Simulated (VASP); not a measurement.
Data:

```yaml
crystal:
  lattice:
    - [1.90770, -7.50200, 0.00000]
    - [1.90770, 7.50200, 0.00000]
    - [0.00000, 0.00000, 3.77980]
  atoms:
    - { symbol: Hf, position: [0.89400, 0.10600, 0.25000] }
    - { symbol: Hf, position: [0.10600, 0.89400, 0.75000] }
    - { symbol: Ge, position: [0.25000, 0.75000, 0.25000] }
    - { symbol: Ge, position: [0.75000, 0.25000, 0.75000] }
    - { symbol: Ge, position: [0.55900, 0.44100, 0.25000] }
    - { symbol: Ge, position: [0.44100, 0.55900, 0.75000] }
```

Method: LDA (Ceperley-Alder, Perdew-Zunger), VASP's LDA PAW potentials (set 64) (plane waves; VASP). Settings: 300 eV cut-off, 4×4×4 Γ-centred mesh, Fermi-Dirac smearing of 0.14 eV, potentials Hf_pv Ge_d.

At this cut-off the stress carries a Pulay error, which pulls relaxed volumes low.

### Question
Give the stress tensor in GPa (positive for a compressed cell).

### Answer

```
-6.90   0.00   0.00
 0.00  -9.73   0.00
 0.00   0.00  -7.13
```
The pressure is its mean diagonal, -7.92 GPa.

The structure comes from a measured HfGe2 entry of the Crystallography Open Database, whose conditions weren't checked. The cell was not relaxed at this level. The k-mesh is coarse (spacing up to 0.42 per Å, 2π included), so the numbers may not be converged in it.
